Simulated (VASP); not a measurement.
A VASP calculation is set up with these files.

**KPOINTS**
```
K-points
0
gamma
  7 7 5
```

POSCAR:
```
Na2CN2
1.0
  2.5009574206  -2.4762475499   0.0031342154
  2.5009574206   2.4762475499   0.0031342154
 -1.8615093336   0.0000000000   5.2049336411
Na C N
2 1 2
Cartesian
  0.3385041997   0.0000000000   3.5952416763
  2.8019013079   0.0000000000   1.6159603956
  0.0000000000   0.0000000000   0.0000000000
  0.3595109929   0.0000000000   1.1889569825
  2.7808945147  -0.0000000000   4.0222450894
```

INCAR:
```
SYSTEM = Na2CN2
PREC = Accurate
ENCUT = 520
EDIFF = 1E-7
NELM = 100
ALGO = Normal
LREAL = .FALSE.
LASPH = .TRUE.
ISMEAR = -5
GGA = PS
LWAVE = .FALSE.
LCHARG = .TRUE.
LORBIT = 11
NEDOS = 601
ISIF = 2
LEFG = .TRUE.
```

POTCAR, in this order: Na_pv C N (PBE.64 set). Program: vasp_std.

Task: Translate this PBEsol calculation to Quantum ESPRESSO's pw.x.

Result: One equivalent input (not run):
```
&CONTROL
  calculation = 'scf'
  pseudo_dir = './pseudo'
  outdir = './out'
  tprnfor = .true.
  tstress = .true.
/
&SYSTEM
  ibrav = 0
  nat = 5
  ntyp = 3
  ecutwfc = 88
  occupations = 'tetrahedra'
  input_dft = 'pbesol'
/
&ELECTRONS
  conv_thr = 7.3e-09
  electron_maxstep = 100
/
ATOMIC_SPECIES
  Na 22.990 Na.upf
  C 12.011 C.upf
  N 14.007 N.upf
CELL_PARAMETERS angstrom
     2.5009574   -2.4762475    0.0031342
     2.5009574    2.4762475    0.0031342
    -1.8615093    0.0000000    5.2049336
ATOMIC_POSITIONS crystal
  Na   0.3245938  0.3245938  0.6903464
  Na   0.6754062  0.6754062  0.3096536
  C    0.0000000  0.0000000  0.0000000
  N    0.1568163  0.1568163  0.2282400
  N    0.8431837  0.8431837  0.7717600
K_POINTS automatic
  7 7 5 0 0 0
```
What does not carry over: the potentials are each code's own (VASP's PAW set, PseudoDojo norm-conserving files in pw.x), so ENCUT and ecutwfc are chosen apart and not converted; conv_thr bounds pw.x's estimated SCF error, while EDIFF bounds the energy change between steps; the field gradients of LEFG aren't asked of the other code.

The structure comes from a computed database's Na2CN2 entry (C2/m); how it stands against other phases isn't given here. It was relaxed first.
